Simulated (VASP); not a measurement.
Method: PBE GGA, VASP's PBE PAW potentials (set 64) (plane waves; VASP).

Input for VASP

INCAR:
```
ISMEAR=-1   # Fermi-Dirac
GGA=PE
ALGO=Normal   # blocked Davidson
SIGMA=0.05   # width (eV)
NELM=100   # most electronic steps
PREC=Accurate
ISIF=2
LREAL=.FALSE.   # projection in real space or not
LWAVE=.FALSE.
LCHARG=.FALSE.
LASPH=.TRUE.   # aspherical one-centre terms
LMAXMIX=4
EDIFF=1E-6   # SCF stop (eV)
ENCUT=300   # plane-wave cut-off (eV)
SYSTEM=As
```

### POSCAR
```
As
3.6803640
  1.0000000000  -0.5108190386   0.0000000000
  1.0000000000   0.5108190386   0.0000000000
  0.7390638535   0.0000000000   0.8454114865
As
2
Cart
  0.6273307469  -0.0173535444   0.1815301360
  2.1117331066   0.0173535444   0.6638813505
```

**KPOINTS**
```
Automatic mesh
0
G
7 7 7
0 0 0
```

POTCAR, in this order: As (PBE.64 set). Program: vasp_std.

The run wrote:

File OUTCAR:
```
 ion  position               nearest neighbor table
   1  0.251  0.217  0.215-   2 2.39   2 2.59   2 2.60
   2  0.749  0.783  0.785-   1 2.39   1 2.59   1 2.60
  LATTYP: Found a trigonal (rhomboedric) cell.
 ALAT       =     4.1327326520
 COS(alpha) =     0.5861231962
 Subroutine PRICEL returns:
 Original cell was already a primitive cell.
 Subroutine GETGRP returns: Found  2 space group operations
The static configuration has the point symmetry S_2 .
The dynamic configuration has the point symmetry S_2 .
 Subroutine INISYM returns: Found  2 space group operations
 Subroutine IBZKPT returns following result:
 Found    172 irreducible k-points:

 Following reciprocal coordinates:
            Coordinates               Weight
  0.000000  0.000000  0.000000      1.000000
  0.142857  0.000000 -0.000000      2.000000
  0.000000  0.142857 -0.000000      2.000000
  0.000000  0.000000  0.142857      2.000000
  0.285714 -0.000000 -0.000000      2.000000
 -0.000000  0.285714 -0.000000      2.000000
  0.000000  0.000000  0.285714      2.000000
  0.428571  0.000000 -0.000000      2.000000
  0.000000  0.428571 -0.000000      2.000000
  0.000000  0.000000  0.428571      2.000000
  0.142857  0.142857 -0.000000      2.000000
 -0.142857 -0.000000 -0.142857      2.000000
  0.000000  0.142857  0.142857      2.000000
  0.285714  0.142857 -0.000000      2.000000
 -0.285714  0.000000 -0.142857      2.000000
 -0.000000  0.285714  0.142857      2.000000
 -0.142857 -0.285714  0.000000      2.000000
  0.142857  0.000000  0.285714      2.000000
 -0.000000 -0.142857 -0.285714      2.000000
  0.428571  0.142857 -0.000000      2.000000
 -0.428571  0.000000 -0.142857      2.000000
  0.000000  0.428571  0.142857      2.000000
 -0.142857 -0.428571  0.000000      2.000000
  0.142857  0.000000  0.428571      2.000000
 -0.000000 -0.142857 -0.428571      2.000000
 -0.428571  0.142857  0.000000      2.000000
  0.428571  0.000000 -0.142857      2.000000
  0.000000 -0.428571  0.142857      2.000000
 -0.142857  0.428571 -0.000000      2.000000
  0.142857  0.000000 -0.428571      2.000000
 -0.000000 -0.142857  0.428571      2.000000
 -0.285714  0.142857  0.000000      2.000000
  0.285714 -0.000000 -0.142857      2.000000
  0.000000 -0.285714  0.142857      2.000000
 -0.142857  0.285714 -0.000000      2.000000
  0.142857  0.000000 -0.285714      2.000000
 -0.000000 -0.142857  0.285714      2.000000
 -0.142857  0.142857  0.000000      2.000000
  0.142857  0.000000 -0.142857      2.000000
 -0.000000 -0.142857  0.142857      2.000000
   k-points           NKPTS =    172   k-points in BZ     NKDIM =    172   number of bands    NBANDS=      9
   number of dos      NEDOS =    301   number of ions     NIONS =      2
   total plane-waves  NPLWV =  13824
   dimension x,y,z NGX =    24 NGY =   24 NGZ =   24
   dimension x,y,z NGXF=    48 NGYF=   48 NGZF=   48
   ions per type =               2
   PREC   = accura    normal or accurate (medium, high low for compatibility)
   ISTART =      0    job   : 0-new  1-cont  2-samecut
   ICHARG =      2    charge: 1-file 2-atom 10-const
   ISPIN  =      1    spin polarized calculation?
   LNONCOLLINEAR =      F non collinear calculations
   LSORBIT =      F    spin-orbit coupling
   INIWAV =      1    electr: 0-lowe 1-rand  2-diag
   ENCUT  =  300.0 eV  22.05 Ry    4.70 a.u.   5.84  5.84  5.84*2*pi/ulx,y,z
   NELM   =    100;   NELMIN=  2; NELMDL= -5     # of ELM steps
   EDIFF  = 0.1E-05   stopping-criterion for ELM
   LREAL  =      F    real-space projection
   NLSPLINE    = F    spline interpolate recip. space projectors
...
```

File OSZICAR:
```
       N       E                     dE             d eps       ncg     rms          rms(c)
DAV:   1     0.197235380441E+02    0.19724E+02   -0.32026E+03  3120   0.592E+02
DAV:   2    -0.848511279500E+01   -0.28209E+02   -0.27273E+02  4712   0.102E+02
DAV:   3    -0.929531834264E+01   -0.81021E+00   -0.80852E+00  3717   0.201E+01
DAV:   4    -0.929898794869E+01   -0.36696E-02   -0.36688E-02  3844   0.139E+00
DAV:   5    -0.929899690339E+01   -0.89547E-05   -0.89544E-05  3531   0.622E-02    0.338E+00
DAV:   6    -0.928905140460E+01    0.99455E-02   -0.51754E-03  3359   0.563E-01    0.203E+00
DAV:   7    -0.928424251326E+01    0.48089E-02   -0.11470E-02  3209   0.863E-01    0.856E-02
DAV:   8    -0.928439042993E+01   -0.14792E-03   -0.29342E-04  3200   0.128E-01    0.249E-02
DAV:   9    -0.928442640697E+01   -0.35977E-04   -0.42366E-05  3540   0.532E-02    0.104E-02
DAV:  10    -0.928442664401E+01   -0.23704E-06   -0.32478E-06  3456   0.124E-02
   1 F= -.92844266E+01 E0= -.92837552E+01  d E =-.134293E-02
```

**OUTCAR**
```
------------------------ aborting loop because EDIFF is reached ----------------------------------------
  FORCE on cell =-STRESS in cart. coord.  units (eV):
  Direction    XX          YY          ZZ          XY          YZ          ZX
  --------------------------------------------------------------------------------------
  Total        0.2731609      1.5041643      1.2527123      0.7806786      0.7348989      0.4160340
  in kB       10.1646301     55.9716779     46.6148605     29.0499454     27.3464298     15.4811027
  external PRESSURE =      37.5837228 kB  Pullay stress =       0.0000000 kB
  volume of cell :       43.06
      direct lattice vectors                 reciprocal lattice vectors
     3.680364000 -1.880000000  0.000000000     0.135856127 -0.265957447 -0.118766251
     3.680364000  1.880000000  0.000000000     0.135856127  0.265957447 -0.118766251
     2.720024000  0.000000000  3.111422000     0.000000000  0.000000000  0.321396455
 POSITION                                       TOTAL-FORCE (eV/Angst)
 -----------------------------------------------------------------------------------
      2.30881     -0.06387      0.66810         0.185640      0.735386      0.539873
      7.77195      0.06387      2.44333        -0.185640     -0.735386     -0.539873
 -----------------------------------------------------------------------------------
    total drift:                                0.000000      0.000000      0.000000
  FREE ENERGIE OF THE ION-ELECTRON SYSTEM (eV)
  ---------------------------------------------------
  free  energy   TOTEN  =        -9.2844266440 eV

  energy  without entropy=       -9.2830837166  energy(sigma->0) =       -9.28375518
```
(Selected blocks of OUTCAR.)

The structure is a typed As crystal (R-3m). The cell was not relaxed at this level, atoms are displaced from their ideal sites.
